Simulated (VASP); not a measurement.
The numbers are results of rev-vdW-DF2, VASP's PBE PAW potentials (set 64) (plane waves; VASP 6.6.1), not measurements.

VASP input:

KPOINTS:
```
Automatic mesh
0
Gamma
7 7 7
0 0 0
```

INCAR:
```
SYSTEM = Mg2Si
PREC = Accurate; ENCUT = 520; LREAL = F
LASPH = T
EDIFF = 1E-7; NELM = 100; ALGO = Normal
ISMEAR = -5
GGA = MK; LUSE_VDW = T; AGGAC = 0.0
PARAM1 = 0.1234568; PARAM2 = 0.7114; ZAB_VDW = -1.8867
ISIF = 2
LWAVE = F; LCHARG = T; LORBIT = 11
NEDOS = 601
LEFG = T
```

POSCAR:
```
Mg2Si
4.4817380
  0.0000000000   0.7071068329   0.7071068329
  0.7071068329   0.0000000000   0.7071068329
  0.7071068329   0.7071068329   0.0000000000
Mg Si
2 1
Direct
  0.2500000000   0.2500000000   0.2500000000
  0.7500000000   0.7500000000   0.7500000000
  0.0000000000   0.0000000000   0.0000000000
```

POTCAR, in this order: Mg Si (PBE.64 set). Program: vasp_std.

Output of the run:

### OSZICAR
```
       N       E                     dE             d eps       ncg     rms          rms(c)
DAV:   1     0.813867980422E+01    0.81387E+01   -0.25667E+03   320   0.704E+02
DAV:   2    -0.575204039799E+01   -0.13891E+02   -0.13707E+02   480   0.646E+01
DAV:   3    -0.600791059875E+01   -0.25587E+00   -0.25587E+00   440   0.101E+01
DAV:   4    -0.600870310515E+01   -0.79251E-03   -0.79251E-03   496   0.691E-01
DAV:   5    -0.600870435145E+01   -0.12463E-05   -0.12463E-05   464   0.241E-02    0.336E+00
DAV:   6    -0.550610177482E+01    0.50260E+00   -0.13387E+00   344   0.487E+00    0.183E+00
DAV:   7    -0.544764561971E+01    0.58456E-01   -0.40894E-01   424   0.291E+00    0.917E-01
DAV:   8    -0.545026696289E+01   -0.26213E-02   -0.10284E-02   352   0.899E-01    0.198E-01
DAV:   9    -0.545026583690E+01    0.11260E-05   -0.90796E-05   520   0.723E-02    0.125E-01
DAV:  10    -0.545032120839E+01   -0.55371E-04   -0.12362E-04   336   0.744E-02    0.301E-02
DAV:  11    -0.545031781011E+01    0.33983E-05   -0.73013E-06   440   0.136E-02    0.132E-02
DAV:  12    -0.545031727563E+01    0.53449E-06   -0.82813E-06   336   0.137E-02    0.284E-03
DAV:  13    -0.545031725835E+01    0.17276E-07   -0.71355E-07   408   0.447E-03
   1 F= -.54503173E+01 E0= -.54503173E+01  d E =0.000000E+00
```

### OUTCAR
```
------------------------ aborting loop because EDIFF is reached ----------------------------------------
  FORCE on cell =-STRESS in cart. coord.  units (eV):
  Direction    XX          YY          ZZ          XY          YZ          ZX
  --------------------------------------------------------------------------------------
  Total       -0.0101912     -0.0101912     -0.0101912     -0.0000000     -0.0000000     -0.0000000
  in kB       -0.2565138     -0.2565138     -0.2565138     -0.0000000     -0.0000000     -0.0000000
  external PRESSURE =      -0.2565138 kB  Pullay stress =       0.0000000 kB
  volume of cell :       63.65
      direct lattice vectors                 reciprocal lattice vectors
     0.000000000  3.169067563  3.169067563    -0.157775115  0.157775115  0.157775115
     3.169067563  0.000000000  3.169067563     0.157775115 -0.157775115  0.157775115
     3.169067563  3.169067563  0.000000000     0.157775115  0.157775115 -0.157775115
  FREE ENERGIE OF THE ION-ELECTRON SYSTEM (eV)
  ---------------------------------------------------
  free  energy   TOTEN  =        -5.4503172584 eV

  energy  without entropy=       -5.4503172584  energy(sigma->0) =       -5.45031726

 total charge

# of ion       s       p       d       tot
------------------------------------------
    1        0.182   0.143   0.024   0.349
    2        0.182   0.143   0.024   0.349
    3        0.753   0.959   0.000   1.712
--------------------------------------------------
tot          1.117   1.245   0.049   2.410

 Electric field gradients after diagonalization (V/A^2)
 (convention: |V_zz| > |V_xx| > |V_yy|)
----------------------------------------------------------------------
 ion       V_xx      V_yy      V_zz     asymmetry (V_yy - V_xx)/ V_zz
----------------------------------------------------------------------
   1       0.000     0.000    -0.000       0.000
   2       0.000     0.000    -0.000       0.000
   3      -0.000    -0.000     0.000       0.000
```
(Selected blocks of OUTCAR.)

The compound is Mg2Si in the antifluorite structure. It was relaxed first.
